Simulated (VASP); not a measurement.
Method: PBE GGA, VASP's PBE PAW potentials (set 64) (plane waves; VASP 6.6.1).

VASP ran on this input.

**POSCAR**
```
PbF2
1
    0.0000000000     2.9330943621     2.9330943621
    2.9330943621     0.0000000000     2.9330943621
    2.9330943621     2.9330943621     0.0000000000
Pb F
1 2
Direct
  0.0000000000   0.0000000000   0.0000000000
  0.2500000000   0.2500000000   0.2500000000
  0.7500000000   0.7500000000   0.7500000000
```

**INCAR**
```
NELM = 100   # most electronic steps
SYSTEM = PbF2
ISIF = 3   # ions, shape and volume
EDIFF = 1E-6   # SCF stop (eV)
LASPH = .True.   # aspherical one-centre terms
SIGMA = 0.05   # width (eV)
IBRION = 2   # conjugate gradients
LREAL = .False.
PREC = Accurate
ALGO = Normal
LCHARG = .False.
NSW = 40   # most ionic steps
PSTRESS = 100   # kbar
ENCUT = 620   # plane-wave cut-off (eV)
ISMEAR = 0   # Gaussian
GGA = PE   # PBE
LWAVE = .False.
LMAXMIX = 4   # l cut-off of mixed one-centre charges
EDIFFG = -0.02   # ionic stop
```

### KPOINTS
```
Automatic mesh
0
gamma
7 7 7
0 0 0
```

POTCAR, in this order: Pb_d F (PBE.64 set). Program: vasp_std.

Energy and stress use the plane-wave basis of the starting cell.

**Question.** What does the run give for the energy per atom (σ→0), volume per atom?

**Answer.** 
```yaml
energy per atom (σ→0): -4.729 eV/atom
volume_per_atom: 16.02 Å^3/atom
```

**OSZICAR**
```
...
DAV:   2    -0.142069772506E+02    0.21231E+00   -0.89662E-01   756   0.103E+01    0.736E-01
DAV:   3    -0.141886674708E+02    0.18310E-01   -0.48010E-02   860   0.405E+00    0.296E-01
DAV:   4    -0.141861258688E+02    0.25416E-02   -0.15158E-02   824   0.198E+00    0.103E-01
DAV:   5    -0.141862145053E+02   -0.88637E-04   -0.20494E-03   772   0.633E-01    0.593E-02
DAV:   6    -0.141860952301E+02    0.11928E-03   -0.46433E-04   916   0.331E-01    0.159E-02
DAV:   7    -0.141860932059E+02    0.20242E-05   -0.43516E-05   844   0.714E-02    0.298E-03
DAV:   8    -0.141860934864E+02   -0.28057E-06   -0.24461E-06   692   0.185E-02
   3 F= -.11187346E+02 E0= -.11187346E+02  d E =-.392120E-01
```

The compound is PbF2 in the fluorite structure, the β form. This run relaxes it under an external pressure of 10 GPa. F and E0 in the last line of OSZICAR include the pressure–volume term, so they are enthalpies; the energy per atom above leaves it out. Symmetry was kept, so distortions that lower it aren't found.
